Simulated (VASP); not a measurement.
VASP runs on Ho (hcp) share one base input (PBE GGA, plane waves, VASP's PBE PAW potentials (set 64)) and change the settings named in each case.

**POSCAR**
```
Ho
3.6266220
  0.4842451185  -0.8749323751   0.0000000000
  0.4842451185   0.8749323751   0.0000000000
  0.0000000000   0.0000000000   1.5864286380
Ho
2
Cartesian
  0.4842451185   0.2916447083   0.3966071595
  0.5087188667  -0.2916447083   1.1898214785
```

### KPOINTS
```
Automatic mesh
0
Gamma
11 11 6
0 0 0
```

**INCAR**
```
SYSTEM = Ho
PREC = Accurate; ENCUT = 400; LREAL = .False.
LASPH = .True.
EDIFF = 1E-6; NELM = 100; ALGO = Normal
LMAXMIX = 6
ISMEAR = 1; SIGMA = 0.1
GGA = PE
ISIF = 2
LWAVE = .False.; LCHARG = .False.
```

POTCAR, in this order: Ho_3 (PBE.64 set). Program: vasp_std.

```json
[
 {"change": "base run", "E(σ→0) (eV/atom)": "-4.5017", "pressure (GPa)": "-0.93", "largest force (eV/Å)": "0.115", "−TS (eV)": "0.0015", "irreducible k-points": "244"},
 {"change": "KPOINTS 1×1×1 Γ-centred mesh", "E(σ→0) (eV/atom)": "-6.0128", "pressure (GPa)": "17.08", "largest force (eV/Å)": "0.270", "−TS (eV)": "0.0058", "irreducible k-points": "1"},
 {"change": "KPOINTS 3×3×2 Γ-centred mesh", "E(σ→0) (eV/atom)": "-4.4519", "pressure (GPa)": "-1.75", "largest force (eV/Å)": "0.075", "−TS (eV)": "-0.0097", "irreducible k-points": "10"},
 {"change": "KPOINTS 6×6×3 Γ-centred mesh", "E(σ→0) (eV/atom)": "-4.5151", "pressure (GPa)": "-1.40", "largest force (eV/Å)": "0.110", "−TS (eV)": "0.0037", "irreducible k-points": "40"},
 {"change": "KPOINTS 9×9×5 Γ-centred mesh", "E(σ→0) (eV/atom)": "(withheld)", "pressure (GPa)": "(withheld)", "largest force (eV/Å)": "(withheld)", "−TS (eV)": "(withheld)", "irreducible k-points": "123"},
 {"change": "KPOINTS 12×12×7 Γ-centred mesh", "E(σ→0) (eV/atom)": "-4.4981", "pressure (GPa)": "-0.85", "largest force (eV/Å)": "0.111", "−TS (eV)": "-0.0009", "irreducible k-points": "296"},
 {"change": "KPOINTS 17×17×9 Γ-centred mesh", "E(σ→0) (eV/atom)": "-4.4989", "pressure (GPa)": "-0.87", "largest force (eV/Å)": "0.103", "−TS (eV)": "-0.0009", "irreducible k-points": "725"}
]
```

### Question
Estimate the missing energy and pressure of the 9×9×5 mesh from the other meshes. The largest force and −TS scatter from mesh to mesh and aren't asked.

### Answer

- KPOINTS 9×9×5 Γ-centred mesh, E(σ→0) (eV/atom): -4.4987
- KPOINTS 9×9×5 Γ-centred mesh, pressure (GPa): -0.94

The 4f electrons are frozen in the core of the lanthanide potential, so the 4f levels and their magnetism are missing.

Left out are runs that ran out of time, are held back, or changed the cell or the kind of run, fixed moments of cells without a moment, rows past the twelfth, gaps on odd meshes, pressures of charged cells and columns that move by less than the noise.

The compound is Ho in the hcp structure. The cell was not relaxed at this level, it is distorted from the ideal structure.
